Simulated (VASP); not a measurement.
VASP runs on GaP (space group F-43m) share one base input (PBEsol GGA, plane waves, VASP's PBE PAW potentials (set 64)) and change the settings named in each case.

### INCAR
```
SYSTEM = GaP
PREC = Accurate
ENCUT = 300
EDIFF = 1E-6
NELM = 100
ALGO = Normal
LREAL = .FALSE.
LASPH = .TRUE.
ISMEAR = 0
SIGMA = 0.02
GGA = PS
LMAXMIX = 4
LWAVE = .FALSE.
LCHARG = .FALSE.
ISIF = 2
```

KPOINTS:
```
Automatic
0
G
  9 9 9
0 0 0
```

### POSCAR
```
GaP
3.8282790
  0.0000000000   0.7071067704   0.7071067704
  0.7071067704   0.0000000000   0.7071067704
  0.7071067704   0.7071067704   0.0000000000
Ga P
1 1
Direct
  0.0000000000   0.0000000000   0.0000000000
  0.2500000000   0.2500000000   0.2500000000
```

POTCAR, in this order: Ga_d P (PBE.64 set). Program: vasp_std.

```tsv
change	E(σ→0) (eV/atom)	pressure (GPa)
base run	-4.9599	0.95
KPOINTS 4×4×4 Γ-centred mesh	-4.8840	1.42
ISMEAR = -5, SIGMA removed	-4.9599	0.95
EDIFF = 1E-04	-4.9599	1.36
NBANDS = 17	-4.9599	0.93
ISYM = 0	-4.9599	0.95
```

With EDIFF = 1E-04 the self-consistency loop stops too early for the stress: the energy agrees with the base run to the digits shown, but the pressure is 1.36 GPa instead of 0.95 GPa. That shift is a convergence error, not a property of GaP.

Energies of different potentials or functionals have different zeros.  At 300 eV the pressure can carry a Pulay error.

Left out are runs that ran out of time, are held back, or changed the cell or the kind of run, fixed moments of cells without a moment, rows past the twelfth, gaps on odd meshes, pressures of charged cells and columns that move by less than the noise.

The structure comes from a computed database's GaP entry; how it stands against other phases isn't given here. The cell was not relaxed at this level, its lattice was scaled by up to 2.5 %.
